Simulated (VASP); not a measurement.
Level of theory: PBE GGA, VASP's PBE PAW potentials (set 64) (plane waves; VASP).

Input for VASP

File POSCAR:
```
MnAg3
1
    0.0000000000     3.4752190000     3.4752190000
    3.4752190000     0.0000000000     3.4752190000
    3.4752190000     3.4752190000     0.0000000000
Mn Ag
1 3
Direct
  0.0000000000   0.0000000000   0.0000000000
  0.5000000000   0.5000000000   0.5000000000
  0.2500000000   0.2500000000   0.2500000000
  0.7500000000   0.7500000000   0.7500000000
```

File KPOINTS:
```
Automatic mesh
0
G
5 5 5
```

**INCAR**
```
# general
SYSTEM  = MnAg3
PREC    = Accurate
ENCUT   = 300   # plane-wave cut-off (eV)
LREAL   = .False.   # projection in real space or not
LASPH   = .True.

# electronic loop
EDIFF   = 1E-6
NELM    = 100   # most electronic steps
ALGO    = Normal   # blocked Davidson
LMAXMIX = 4

# smearing
ISMEAR  = -1   # Fermi-Dirac
SIGMA   = 0.1

# functional
GGA     = PE

# spin
ISPIN   = 2
MAGMOM  = 4.0 0.0 0.0 0.0

# ions
IBRION  = 2
NSW     = 50
ISIF    = 3
EDIFFG  = -0.01

# output
LWAVE   = .False.
LCHARG  = .False.
LORBIT  = 11
```

POTCAR, in this order: Mn_pv Ag (PBE.64 set). Program: vasp_std.

The run wrote:

**OSZICAR**
```
...
DAV:   6    -0.150428616548E+02   -0.23098E+00   -0.47573E-02  1235   0.180E+00    0.127E+01
DAV:   7    -0.149325819833E+02    0.11028E+00   -0.60253E-03  1216   0.691E-01    0.121E+01
DAV:   8    -0.151514883007E+02   -0.21891E+00   -0.32329E+00  1294   0.977E+00    0.977E+00
DAV:   9    -0.151190345990E+02    0.32454E-01   -0.36194E-01  1193   0.576E+00    0.106E+01
DAV:  10    -0.146858023891E+02    0.43323E+00   -0.60466E-01  1304   0.624E+00    0.927E+00
DAV:  11    -0.147203574375E+02   -0.34555E-01   -0.26320E-01  1283   0.464E+00    0.886E+00
DAV:  12    -0.145462602981E+02    0.17410E+00   -0.32871E-02  1283   0.188E+00    0.207E+00
DAV:  13    -0.146117962712E+02   -0.65536E-01   -0.54122E-02  1217   0.967E-01    0.533E+00
DAV:  14    -0.146095610960E+02    0.22352E-02   -0.28569E-03  1170   0.499E-01    0.526E+00
DAV:  15    -0.145561923789E+02    0.53369E-01   -0.51800E-03  1295   0.642E-01    0.245E+00
DAV:  16    -0.145435711504E+02    0.12621E-01   -0.21677E-03  1252   0.259E-01    0.160E+00
DAV:  17    -0.145054421669E+02    0.38129E-01   -0.50198E-02  1247   0.793E-01    0.886E-01
DAV:  18    -0.145223527855E+02   -0.16911E-01   -0.27311E-02  1297   0.572E-01    0.166E+00
DAV:  19    -0.145405393866E+02   -0.18187E-01   -0.32596E-03  1170   0.611E-01    0.163E+00
DAV:  20    -0.145404353021E+02    0.10408E-03   -0.77212E-04  1170   0.228E-01    0.157E+00
DAV:  21    -0.145355932840E+02    0.48420E-02   -0.26958E-02  1232   0.641E-01    0.126E+00
DAV:  22    -0.145446322204E+02   -0.90389E-02   -0.27892E-02  1300   0.476E-01    0.603E-01
DAV:  23    -0.145464654777E+02   -0.18333E-02   -0.32847E-03  1160   0.624E-01    0.502E-01
DAV:  24    -0.145473372959E+02   -0.87182E-03   -0.51502E-04  1276   0.912E-02    0.525E-01
DAV:  25    -0.145466309788E+02    0.70632E-03   -0.10449E-04  1160   0.701E-02    0.557E-01
DAV:  26    -0.145464084703E+02    0.22251E-03   -0.42899E-05  1244   0.354E-02    0.548E-01
DAV:  27    -0.145432349203E+02    0.31736E-02   -0.36965E-04  1237   0.109E-01    0.574E-01
DAV:  28    -0.145383647078E+02    0.48702E-02   -0.18473E-03  1273   0.154E-01    0.536E-01
DAV:  29    -0.145362134570E+02    0.21513E-02   -0.19230E-03  1355   0.130E-01    0.463E-01
DAV:  30    -0.145330490326E+02    0.31644E-02   -0.38121E-03  1299   0.188E-01    0.403E-01
DAV:  31    -0.145295443404E+02    0.35047E-02   -0.85321E-03  1309   0.263E-01    0.259E-01
DAV:  32    -0.145345121535E+02   -0.49678E-02   -0.18647E-03  1170   0.228E-01    0.172E-01
DAV:  33    -0.145366350417E+02   -0.21229E-02   -0.34025E-04  1160   0.137E-01    0.126E-01
DAV:  34    -0.145372593967E+02   -0.62435E-03   -0.44968E-05  1180   0.662E-02    0.114E-01
DAV:  35    -0.145369114320E+02    0.34796E-03   -0.30413E-04  1293   0.627E-02    0.943E-02
DAV:  36    -0.145367545430E+02    0.15689E-03   -0.46532E-04  1327   0.655E-02    0.751E-02
DAV:  37    -0.145368596149E+02   -0.10507E-03   -0.42600E-04  1296   0.630E-02    0.438E-02
DAV:  38    -0.145371264593E+02   -0.26684E-03   -0.11743E-04  1180   0.571E-02    0.230E-02
DAV:  39    -0.145372167427E+02   -0.90283E-04   -0.20185E-05  1160   0.481E-02    0.390E-03
DAV:  40    -0.145372156132E+02    0.11294E-05   -0.41961E-06   720   0.124E-02    0.238E-03
DAV:  41    -0.145372164769E+02   -0.86367E-06   -0.45851E-07   590   0.312E-03
   2 F= -.14537216E+02 E0= -.14383305E+02  d E =0.140854E+01  mag=     0.0001
       N       E                     dE             d eps       ncg     rms          rms(c)
DAV:   1    -0.465211117664E+02   -0.31984E+02   -0.43149E+02  1180   0.186E+02    0.482E+01
DAV:   2    -0.430041896359E+02    0.35169E+01   -0.26286E+02  1190   0.136E+02    0.622E+01
DAV:   3    -0.175749676592E+02    0.25429E+02   -0.11604E+02  1232   0.141E+02    0.229E+01
DAV:   4    -0.141850271794E+02    0.33899E+01   -0.75662E+00  1216   0.242E+01    0.111E+01
DAV:   5    -0.141592060150E+02    0.25821E-01   -0.29390E-01  1180   0.460E+00    0.914E+00
DAV:   6    -0.141099124304E+02    0.49294E-01   -0.24836E-01  1236   0.489E+00    0.262E+00
DAV:   7    -0.140964439391E+02    0.13468E-01   -0.50908E-02  1190   0.281E+00    0.643E-01
DAV:   8    -0.140968223205E+02   -0.37838E-03   -0.36222E-03  1235   0.549E-01    0.690E-01
DAV:   9    -0.140979363841E+02   -0.11141E-02   -0.11395E-04  1271   0.958E-02    0.100E+00
DAV:  10    -0.140961877012E+02    0.17487E-02   -0.92808E-04  1253   0.268E-01    0.101E-01
DAV:  11    -0.140962238437E+02   -0.36142E-04   -0.23842E-04  1220   0.164E-01    0.366E-02
DAV:  12    -0.140962319916E+02   -0.81480E-05   -0.10593E-05  1205   0.305E-02    0.266E-02
DAV:  13    -0.140962297834E+02    0.22082E-05   -0.21093E-06   907   0.147E-02    0.554E-03
DAV:  14    -0.140962294975E+02    0.28590E-06   -0.54739E-07   624   0.694E-03
   3 F= -.14096229E+02 E0= -.13960607E+02  d E =0.184952E+01  mag=    -0.0000
       N       E                     dE             d eps       ncg     rms          rms(c)
DAV:   1    -0.371837034831E+02   -0.23087E+02   -0.29017E+02  1160   0.168E+02    0.497E+01
DAV:   2    -0.669887558967E+02   -0.29805E+02   -0.54783E+02  1416   0.157E+02    0.465E+01
DAV:   3    -0.153276882069E+02    0.51661E+02   -0.74794E+01  1364   0.587E+01    0.171E+01
DAV:   4    -0.148347097790E+02    0.49298E+00   -0.63107E+00  1286   0.154E+01    0.113E+01
DAV:   5    -0.163511889847E+02   -0.15165E+01   -0.46194E+00  1354   0.241E+01    0.135E+01
DAV:   6    -0.146315010710E+02    0.17197E+01   -0.34314E+00  1252   0.171E+01    0.230E+00
DAV:   7    -0.146142493645E+02    0.17252E-01   -0.13276E-01  1226   0.314E+00    0.546E-01
DAV:   8    -0.146138442653E+02    0.40510E-03   -0.41762E-03  1243   0.565E-01    0.724E-01
DAV:   9    -0.146132494177E+02    0.59485E-03   -0.20732E-04  1195   0.115E-01    0.461E-01
DAV:  10    -0.146132315105E+02    0.17907E-04   -0.43890E-04  1246   0.191E-01    0.157E-01
DAV:  11    -0.146131667887E+02    0.64722E-04   -0.48886E-04  1294   0.238E-01    0.650E-02
DAV:  12    -0.146131486007E+02    0.18188E-04   -0.22380E-05  1190   0.476E-02    0.395E-02
DAV:  13    -0.146131371919E+02    0.11409E-04   -0.25429E-05  1246   0.474E-02    0.583E-03
DAV:  14    -0.146131388046E+02   -0.16127E-05   -0.38934E-06   777   0.854E-03    0.795E-03
DAV:  15    -0.146131314971E+02    0.73075E-05   -0.15208E-05   952   0.199E-02    0.563E-03
DAV:  16    -0.146131343064E+02   -0.28093E-05   -0.51521E-06   769   0.996E-03    0.597E-03
DAV:  17    -0.146131364874E+02   -0.21810E-05   -0.15655E-06   678   0.120E-02    0.287E-03
DAV:  18    -0.146131363608E+02    0.12666E-06   -0.35838E-07   588   0.362E-03
   4 F= -.14613136E+02 E0= -.14464137E+02  d E =0.133262E+01  mag=    -0.0000
       N       E                     dE             d eps       ncg     rms          rms(c)
DAV:   1    -0.148675509896E+02   -0.25441E+00   -0.29318E+00  1160   0.163E+01    0.440E+00
DAV:   2    -0.154652750205E+02   -0.59772E+00   -0.28881E+00  1252   0.167E+01    0.101E+01
DAV:   3    -0.146227596115E+02    0.84252E+00   -0.19254E+00  1262   0.169E+01    0.145E+00
DAV:   4    -0.146196271500E+02    0.31325E-02   -0.49132E-02  1190   0.172E+00    0.510E-01
DAV:   5    -0.146186242311E+02    0.10029E-02   -0.24195E-03  1256   0.417E-01    0.121E-01
DAV:   6    -0.146185232957E+02    0.10094E-03   -0.37769E-04  1216   0.221E-01    0.117E-01
DAV:   7    -0.146185407535E+02   -0.17458E-04   -0.16312E-05  1210   0.283E-02    0.152E-01
DAV:   8    -0.146184957169E+02    0.45037E-04   -0.13163E-05  1128   0.347E-02    0.166E-02
DAV:   9    -0.146184983884E+02   -0.26715E-05   -0.36242E-06   832   0.132E-02    0.597E-03
DAV:  10    -0.146184995665E+02   -0.11781E-05   -0.56756E-06   648   0.122E-02    0.826E-03
DAV:  11    -0.146185024559E+02   -0.28893E-05   -0.53461E-06   625   0.714E-03    0.111E-02
DAV:  12    -0.146184872584E+02    0.15198E-04   -0.32642E-05  1096   0.287E-02    0.780E-03
DAV:  13    -0.146184942345E+02   -0.69761E-05   -0.48802E-06   631   0.992E-03    0.432E-03
DAV:  14    -0.146184975547E+02   -0.33202E-05   -0.80843E-07   590   0.988E-03    0.120E-03
DAV:  15    -0.146184976007E+02   -0.46026E-07   -0.17443E-07   580   0.348E-03
   5 F= -.14618498E+02 E0= -.14471087E+02  d E =0.132725E+01  mag=    -0.0000
```

### OUTCAR
```
------------------------ aborting loop because EDIFF is reached ----------------------------------------
  FORCE on cell =-STRESS in cart. coord.  units (eV):
  Direction    XX          YY          ZZ          XY          YZ          ZX
  --------------------------------------------------------------------------------------
  Total        0.0302367      0.0302367      0.0302367     -0.0000000     -0.0000000      0.0000000
  in kB        0.7506249      0.7506249      0.7506249     -0.0000000     -0.0000000      0.0000000
  external PRESSURE =       0.7506249 kB  Pullay stress =       0.0000000 kB
  volume of cell :       64.54
      direct lattice vectors                 reciprocal lattice vectors
     0.000000000  3.183688586  3.183688586    -0.157050536  0.157050536  0.157050536
     3.183688586 -0.000000000  3.183688586     0.157050536 -0.157050536  0.157050536
     3.183688586  3.183688586  0.000000000     0.157050536  0.157050536 -0.157050536
 POSITION                                       TOTAL-FORCE (eV/Angst)
 -----------------------------------------------------------------------------------
      0.00000      0.00000      0.00000        -0.000000      0.000000     -0.000000
      3.18369      3.18369      3.18369        -0.000000      0.000000     -0.000000
      1.59184      1.59184      1.59184        -0.000000     -0.000000     -0.000000
      4.77553      4.77553      4.77553         0.000000     -0.000000      0.000000
 -----------------------------------------------------------------------------------
    total drift:                                0.000000      0.000000      0.000000
  FREE ENERGIE OF THE ION-ELECTRON SYSTEM (eV)
  ---------------------------------------------------
  free  energy   TOTEN  =       -14.6184976007 eV

  energy  without entropy=      -14.3236767811  energy(sigma->0) =      -14.47108719

 total charge

# of ion       s       p       d       tot
------------------------------------------
    1        0.247   6.161   5.078  11.487
    2        0.437   0.364   9.129   9.930
    3        0.477   0.357   9.099   9.933
    4        0.477   0.357   9.099   9.933
--------------------------------------------------
tot          1.639   7.239  32.405  41.283

 magnetization (x)

# of ion       s       p       d       tot
------------------------------------------
    1        0.000  -0.000   0.000   0.000
    2        0.000  -0.000  -0.000  -0.000
    3       -0.000   0.000   0.000   0.000
    4       -0.000   0.000   0.000   0.000
--------------------------------------------------
tot          0.000   0.000   0.000   0.000

 reached required accuracy - stopping structural energy minimisation
```
(Selected blocks of OUTCAR.)

CONTCAR:
```
MnAg3
   1.00000000000000
     0.0000000000000000    3.1836885864536635    3.1836885864536635
     3.1836885864536635   -0.0000000000000000    3.1836885864536635
     3.1836885864536635    3.1836885864536635    0.0000000000000000
  Mn              Ag
     1     3
Direct
     0.0000000000000000    0.0000000000000000    0.0000000000000000
     0.5000000000000000    0.5000000000000000    0.5000000000000000
     0.2500000000000000    0.2500000000000000    0.2500000000000000
     0.7500000000000000    0.7500000000000000    0.7500000000000000
```

OUTCAR:
```
 val. band max:        8.2895753640   @ k =   0.4000   0.4000   0.0000

 cond. band min:       8.3041691799   @ k =  -0.4000   0.2000   0.0000


 Fermi energy:         8.3009054642

 spin component 1

 k-point     1 :       0.0000    0.0000    0.0000
  band No.  band energies     occupation
      1     -39.2788      1.00000
      2     -39.2787      1.00000
      3     -39.2787      1.00000
      4       0.5917      1.00000
      5       2.1967      1.00000
      6       2.1967      1.00000
      7       2.9718      1.00000
      8       2.9718      1.00000
      9       2.9718      1.00000
     10       3.2046      1.00000
     11       3.2046      1.00000
     12       3.2046      1.00000
     13       4.5791      1.00000
     14       4.5791      1.00000
     15       4.5791      1.00000
     16       4.8392      1.00000
     17       4.8392      1.00000
     18       4.9200      1.00000
     19       4.9200      1.00000
     20       7.9895      0.95746
     21       7.9895      0.95746
     22       7.9895      0.95746
     23       8.4594      0.17004
     24       8.4594      0.17004
     25      14.7292      0.00000
     26      15.1366      0.00000
     27      15.1700      0.00000
     28      15.1700      0.00000
     29      15.1700      0.00000

 k-point     2 :       0.2000    0.0000    0.0000
  band No.  band energies     occupation
      1     -39.2792      1.00000
      2     -39.2789      1.00000
      3     -39.2789      1.00000
      4       1.0865      1.00000
      5       2.3813      1.00000
      6       2.3813      1.00000
      7       2.6930      1.00000
      8       2.9016      1.00000
      9       2.9016      1.00000
     10       3.3191      1.00000
     11       3.3191      1.00000
     12       3.5860      1.00000
     13       4.3294      1.00000
     14       4.3294      1.00000
     15       4.3438      1.00000
     16       4.7993      1.00000
     17       4.7993      1.00000
...
```

At this cut-off the stress carries a Pulay error, which pulls relaxed volumes low. Energy and stress use the plane-wave basis of the starting cell. Mn was started with a moment of 4 μB, but the run lost it and ended nonmagnetic. Its final energy (-14.47 eV, sigma->0) lies above that of the starting cell (-15.92 eV), so it fell into a higher electronic state during the relaxation. The relaxed cell, energy and bands belong to that state, not to the ground state, although VASP reports that the required accuracy was reached.

The structure was generated: MnAg3 was put into an ordered model structure, which need not be its known phase. This run relaxes it. Symmetry was kept, so distortions that lower it aren't found. The k-mesh is coarse (spacing up to 0.34 per Å, 2π included), so the numbers may not be converged in it. The run is one of a series of settings (EDIFFG = -0.01, IBRION = 2, ISIF = 3, NSW = 50 against the base run), some of them coarse on purpose.
